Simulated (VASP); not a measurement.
Level of theory: LDA (Ceperley-Alder, Perdew-Zunger) with spin-orbit coupling, VASP's LDA PAW potentials (set 64) (plane waves; VASP 6.6.1).

VASP ran on this input.

KPOINTS:
```
Automatic mesh
0
Gamma
6 6 11
0 0 0
```

### POSCAR
```
NbO2
1.0
  4.9773300000   0.0000000000   0.0000000000
  0.0000000000   4.9773300000   0.0000000000
  0.0000000000   0.0000000000   2.9277700000
Nb O
2 4
direct
  0.5000000000   0.5000000000   0.5000000000
  0.0000000000   0.0000000000   0.0000000000
  0.7118300000   0.7118300000   0.0000000000
  0.2881700000   0.2881700000   0.0000000000
  0.7881700000   0.2118300000   0.5000000000
  0.2118300000   0.7881700000   0.5000000000
```

**INCAR**
```
! general
SYSTEM        = NbO2
PREC          = Accurate
ENCUT         = 400
LREAL         = .FALSE.
LASPH         = .TRUE.

! electronic loop
EDIFF         = 1E-6
NELM          = 100
ALGO          = Normal
LMAXMIX       = 4

! smearing
ISMEAR        = 0
SIGMA         = 0.136

! functional
GGA_COMPAT    = .FALSE.

! spin
MAGMOM        = 18*0.0
LSORBIT       = .TRUE.
LNONCOLLINEAR = .TRUE.

! ions
ISIF          = 2

! output
LWAVE         = .FALSE.
LCHARG        = .FALSE.
LORBIT        = 11
```

POTCAR, in this order: Nb_sv O (LDA.64 set). Program: vasp_ncl.

Output

OSZICAR:
```
       N       E                     dE             d eps       ncg     rms          rms(c)
DAV:   1     0.521264708353E+03    0.52126E+03   -0.24499E+04  7240   0.142E+03
DAV:   2    -0.240813129012E+02   -0.54535E+03   -0.53300E+03  9708   0.600E+02
DAV:   3    -0.693426967381E+02   -0.45261E+02   -0.44774E+02 11368   0.157E+02
DAV:   4    -0.719917091446E+02   -0.26490E+01   -0.26241E+01 12800   0.315E+01
DAV:   5    -0.721082304706E+02   -0.11652E+00   -0.11514E+00 12096   0.665E+00    0.213E+01
DAV:   6    -0.616474004373E+02    0.10461E+02   -0.65988E+01  9312   0.519E+01    0.907E+00
DAV:   7    -0.613600270891E+02    0.28737E+00   -0.57476E+00 11616   0.171E+01    0.388E+00
DAV:   8    -0.613132106129E+02    0.46816E-01   -0.49591E-01 11544   0.428E+00    0.155E+00
DAV:   9    -0.613092261627E+02    0.39845E-02   -0.59260E-02  9784   0.209E+00    0.391E-01
DAV:  10    -0.613086895576E+02    0.53661E-03   -0.61792E-03 11792   0.635E-01    0.162E-01
DAV:  11    -0.613087693428E+02   -0.79785E-04   -0.77667E-04 11760   0.167E-01    0.573E-02
DAV:  12    -0.613087509304E+02    0.18412E-04   -0.33482E-04 10856   0.131E-01    0.198E-02
DAV:  13    -0.613087447805E+02    0.61498E-05   -0.54584E-05 10380   0.682E-02    0.719E-03
DAV:  14    -0.613087445419E+02    0.23862E-06   -0.24357E-06  7552   0.119E-02
   1 F= -.61308745E+02 E0= -.61295463E+02  d E =-.265633E-01  mag=     0.0000     0.0000    -0.0000
```

OUTCAR:
```
------------------------ aborting loop because EDIFF is reached ----------------------------------------
  FORCE on cell =-STRESS in cart. coord.  units (eV):
  Direction    XX          YY          ZZ          XY          YZ          ZX
  --------------------------------------------------------------------------------------
  Total       -8.6926570     -8.6926570     -9.0291737      0.0000000      0.0000000      0.0000000
  in kB     -192.0141791   -192.0141791   -199.4475754      0.0000000      0.0000000      0.0000000
  external PRESSURE =    -194.4919779 kB  Pullay stress =       0.0000000 kB
  volume of cell :       72.53
      direct lattice vectors                 reciprocal lattice vectors
     4.977330000  0.000000000  0.000000000     0.200910930  0.000000000  0.000000000
     0.000000000  4.977330000  0.000000000     0.000000000  0.200910930  0.000000000
     0.000000000  0.000000000  2.927770000     0.000000000  0.000000000  0.341556885
  FREE ENERGIE OF THE ION-ELECTRON SYSTEM (eV)
  ---------------------------------------------------
  free  energy   TOTEN  =       -61.3087445419 eV

  energy  without entropy=      -61.2821812175  energy(sigma->0) =      -61.29546288

 total charge

# of ion       s       p       d       tot
------------------------------------------
    1        2.173   6.088   2.181  10.442
    2        2.173   6.088   2.181  10.442
    3        1.577   3.482   0.000   5.060
    4        1.577   3.482   0.000   5.060
    5        1.577   3.482   0.000   5.060
    6        1.577   3.482   0.000   5.060
--------------------------------------------------
tot         10.655  26.105   4.363  41.123

 magnetization (x)

# of ion       s       p       d       tot
------------------------------------------
    1        0.000   0.000   0.000   0.000
    2        0.000   0.000   0.000   0.000
    3        0.000   0.000   0.000   0.000
    4        0.000   0.000   0.000   0.000
    5        0.000   0.000   0.000   0.000
    6        0.000   0.000   0.000   0.000
--------------------------------------------------
tot          0.000   0.000   0.000   0.000

 magnetization (y)

# of ion       s       p       d       tot
------------------------------------------
    1        0.000   0.000   0.000   0.000
    2        0.000   0.000   0.000   0.000
    3        0.000   0.000   0.000   0.000
    4        0.000   0.000   0.000   0.000
    5        0.000   0.000   0.000   0.000
    6        0.000   0.000   0.000   0.000
--------------------------------------------------
tot          0.000   0.000   0.000   0.000

 magnetization (z)

# of ion       s       p       d       tot
------------------------------------------
    1        0.000   0.000   0.000   0.000
    2        0.000   0.000   0.000   0.000
    3        0.000   0.000   0.000   0.000
    4        0.000   0.000   0.000   0.000
    5        0.000   0.000   0.000   0.000
    6        0.000   0.000   0.000   0.000
--------------------------------------------------
tot          0.000   0.000   0.000   0.000

 Ion:    1  E_soc:     -0.1706179

 Ion:    2  E_soc:     -0.1706179

 Ion:    3  E_soc:     -0.0003429

 Ion:    4  E_soc:     -0.0003429

 Ion:    5  E_soc:     -0.0003429

 Ion:    6  E_soc:     -0.0003429
```
(Selected blocks of OUTCAR.)

At this cut-off the stress carries a Pulay error, which pulls relaxed volumes low.

The structure comes from a computed database's NbO2 entry (P4_2/mnm); how it stands against other phases isn't given here. The cell was not relaxed at this level. The run is one of a series of settings (GGA_COMPAT = .FALSE., LNONCOLLINEAR = .TRUE., LSORBIT = .TRUE., MAGMOM = 0.0 0.0 0.0 0.0 0.0 0.0 0.0 0.0 0.0 0.0 0.0 0.0 0.0 0.0 0.0 0.0 0.0 0.0, program vasp_ncl against the base run), some of them coarse on purpose.
